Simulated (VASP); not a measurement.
Input:

```
CELL_PARAMETERS angstrom
      1.88709     1.08951     8.70470
     -1.88709     1.08951     8.70470
      0.00000    -2.17902     8.70470
ATOMIC_POSITIONS crystal
  Ga 0.95319 0.95319 0.95319
  Ga 0.04646 0.04646 0.04646
  Se 0.24233 0.24233 0.24233
  Se 0.42403 0.42403 0.42403
```

The numbers are results of PBE GGA, VASP's PBE PAW potentials (set 64) (plane waves; VASP), not measurements. Numerical set-up: 400 eV cut-off, 5×5×5 Γ-centred mesh, Gaussian smearing of 0.050 eV, potentials Ga_d Se.

### Question
Give the stress tensor in GPa (positive for a compressed cell).

### Answer

```
2.03  0.00  0.00
0.00  2.03  0.00
0.00  0.00  1.81
```
The pressure is its mean diagonal, 1.96 GPa.

The structure comes from a computed database's GaSe entry (R3m); how it stands against other phases isn't given here. The cell was not relaxed at this level.
